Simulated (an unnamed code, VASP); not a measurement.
# Cu (Cu wire along [111], 7 atoms a period): VASP beside the unnamed code, part 2 of 2

One calculation is typed for both programs; each brings its own data sets. How far apart do they land? Of the first pair: The structure shown is the start of the unnamed-code relaxation below; VASP solves that cell, so the two are compared at the walk's first step.

VASP 6.6.1 and the unnamed code.

So far: Set-up; the unnamed code: relaxation, PBE; VASP: single point, PBE, start cell, pair 1.

## 4. Comparison

Known differences besides the potentials themselves: the data sets hold 133 valence electrons in the unnamed code (on its PAW soft_1 files) and 77 in VASP; the cutoff is 420 eV in the unnamed code and 520 eV in VASP. Total energies have different zeros and are not compared.

Forces (eV/Å; atoms numbered as in POSCAR):

```csv
atom,"unnamed code x, y, z","VASP x, y, z"
Cu1,"0.000, 0.000, 0.000","0.000, 0.000, 0.000"
Cu2,"0.802, 0.455, 0.334","0.776, 0.439, 0.325"
Cu3,"0.000, -0.921, 0.333","0.000, -0.889, 0.325"
Cu4,"-0.802, 0.455, 0.334","-0.776, 0.439, 0.325"
Cu5,"0.802, -0.455, -0.334","0.776, -0.439, -0.325"
Cu6,"0.000, 0.921, -0.333","0.000, 0.889, -0.325"
Cu7,"-0.802, -0.455, -0.334","-0.776, -0.439, -0.325"
```

The forces differ by 17 meV/Å r.m.s., which is 3.4 % of the r.m.s. force of 0.507 eV/Å (both taken over all components).

## 5. The unnamed code: relaxation, PBE

This run makes the geometry at which the two programs are then compared. The cell compared in this pair holds 518.99 Å³, against 575.04 Å³ for the pair before.

The structure compared here is the end of the unnamed-code relaxation.

This is the run of step 2 again, met here at its other cell.

## 6. VASP: single point, PBE, cell relaxed in part, pair 2

The same cell, functional, mesh and smearing now go to VASP, with its own data sets.

The input, INCAR:

```
SYSTEM = Cu
PREC = Accurate
ENCUT = 600
EDIFF = 1E-06
NELM = 120
ISMEAR = -1
SIGMA = 0.05
LREAL = .FALSE.
ALGO = Normal
GGA = PE
NBANDS = 47
LASPH = .TRUE.
LORBIT = 11
LWAVE = .FALSE.
LCHARG = .FALSE.
ISIF = 2
GGA_COMPAT = .FALSE.
KPAR = 2
```

The input, POSCAR:

```
Cu
1.0
    9.3670000000      0.0000000000      0.0000000000
    0.0000000000      9.7640000000      0.0000000000
    0.0000000000      0.0000000000      5.6745241220
Cu
7
Direct
    0.4999891970      0.5000000000      0.0000000000
    0.3662141567      0.4256307303      0.3321434955
    0.4999891970      0.6483874763      0.3316889210
    0.6337642373      0.4256307303      0.3321434955
    0.3662141567      0.5743692697      0.6678565045
    0.4999891970      0.3516125237      0.6683110790
    0.6337642373      0.5743692697      0.6678565045
```

The input, KPOINTS:

```
Automatic mesh
0
Gamma
1 1 13
0 0 0
```

Potentials, in the order of the species: Cu (PBE family, release 64).

Run with:

```console
$ mpirun -np 2 vasp_std
```

Numbers of over 12 decimals in the logs are rounded to 6 here.

The program printed:

```text
[... set-up lines as in an earlier step ...]
 entering main loop
       N       E                     dE             d eps       ncg     rms          rms(c)
DAV:   1     0.598107174933E+03    0.59811E+03   -0.30477E+04   658   0.165E+03
DAV:   2     0.141001102673E+02   -0.58401E+03   -0.56001E+03   658   0.357E+02
DAV:   3    -0.192094664668E+02   -0.33310E+02   -0.31532E+02   736   0.134E+02
DAV:   4    -0.209018835225E+02   -0.16924E+01   -0.16739E+01   792   0.347E+01
[...]
DAV:  18    -0.175252638631E+02   -0.37219E-04   -0.43455E-05   857   0.152E-01    0.280E-03
DAV:  19    -0.175252763295E+02   -0.12466E-04   -0.16964E-05   880   0.421E-02    0.712E-03
DAV:  20    -0.175252769383E+02   -0.60884E-06   -0.67013E-06   754   0.385E-02
   1 F= -.17525277E+02 E0= -.17505936E+02  d E =-.386824E-01
```

OUTCAR, selected parts (step 6):

```text
  Total        0.5767605      0.4377189      0.2845310      0.0000000      0.0144801      0.0000000
  in kB        1.7805261      1.3512887      0.8783800      0.0000000      0.0447019      0.0000000
  external PRESSURE =       1.3367316 kB  Pullay stress =       0.0000000 kB

 POSITION                                       TOTAL-FORCE (eV/Angst)
 -----------------------------------------------------------------------------------
      4.68340      4.88200      0.00000         0.000000      0.000000      0.000000
      3.43033      4.15586      1.88476        -0.042467     -0.024767     -0.018459
      4.68340      6.33086      1.88218        -0.000000      0.050315     -0.019126
      5.93647      4.15586      1.88476         0.042467     -0.024767     -0.018459
      3.43033      5.60814      3.78977        -0.042467      0.024767      0.018459
      4.68340      3.43314      3.79235        -0.000000     -0.050315      0.019126
      5.93647      5.60814      3.78977         0.042467      0.024767      0.018459
 -----------------------------------------------------------------------------------
    total drift:                                0.000000     -0.000000     -0.000000

  FREE ENERGIE OF THE ION-ELECTRON SYSTEM (eV)
  ---------------------------------------------------
  free  energy   TOTEN  =       -17.5252769383 eV

  energy  without entropy=      -17.4865945645  energy(sigma->0) =      -17.50593575

[... 1 part as in an earlier step ...]

[... 2 further parts left out ...]
[key lines of the parts left out:]
E-fermi :  -2.6156
```

## 7. Differences

What differs besides the data sets and the points named for the pairs above, as far as they apply: the data sets hold 133 valence electrons in the unnamed code (on its PAW soft_1 files) and 77 in VASP; the cutoff is 420 eV in the unnamed code and 600 eV in VASP; the unnamed code's pressure holds a Pulay correction, VASP's none. Total energies have different zeros and are not compared.

The two programs side by side:

| quantity | unnamed code | VASP | difference |
| --- | --- | --- | --- |
| pressure (GPa) | 0.07 | 0.13 | -0.07 |

Forces (eV/Å; atoms numbered as in POSCAR):

```csv
atom,"unnamed code x, y, z","VASP x, y, z"
Cu1,"0.000, 0.000, 0.000","0.000, 0.000, 0.000"
Cu2,"-0.007, -0.004, -0.007","-0.042, -0.025, -0.018"
Cu3,"0.000, 0.007, -0.006","0.000, 0.050, -0.019"
Cu4,"0.007, -0.004, -0.007","0.042, -0.025, -0.018"
Cu5,"-0.007, 0.004, 0.007","-0.042, 0.025, 0.018"
Cu6,"0.000, -0.007, 0.006","0.000, -0.050, 0.019"
Cu7,"0.007, 0.004, 0.007","0.042, 0.025, 0.018"
```

The forces differ by 23 meV/Å r.m.s., where the r.m.s. force is 0.005 eV/Å in the unnamed code and 0.028 eV/Å in VASP: the atoms lie near their places of rest in the unnamed code, so a percentage would say little (all taken over all components).

## 8. What came out

| Item | Value |
| --- | --- |
| r.m.s. force difference (single point, PBE, start cell, pair 1) | 3.4 % of the r.m.s. force |
| r.m.s. force difference (single point, PBE, cell relaxed in part, pair 2) | 23 meV/Å |

What this shows: The r.m.s. force difference is 23 meV/Å (single point, PBE, cell relaxed in part, pair 2), beyond the 12 meV/Å picked in this series as the mark of a large difference. The data sets hold unlike numbers of valence electrons (133 in the unnamed code and 77 in VASP), so part of the differences may come from the potentials. What causes the difference of the single point, PBE, start cell, pair 1 pair stays open here. What causes the difference of the single point, PBE, cell relaxed in part, pair 2 pair stays open here. Such differences can come from data sets, numerical settings and the points named under the comparisons, not from the functional's error against experiment.

[Lines on the potential files, build, host, timing and source positions are cut from VASP's logs without a mark.]

[Logs are printed without paths, hosts, clocks, repeated set-up lines and the standing remarks that a program may print on its own settings, such as how far it seeks lower states.]

[Hosts, paths, dates, database ids (printed as entryN), source tags and the programs' standing remarks are cut or masked in the printed files.]

[VASP runs that did not converge can be left out without a line of their own.]
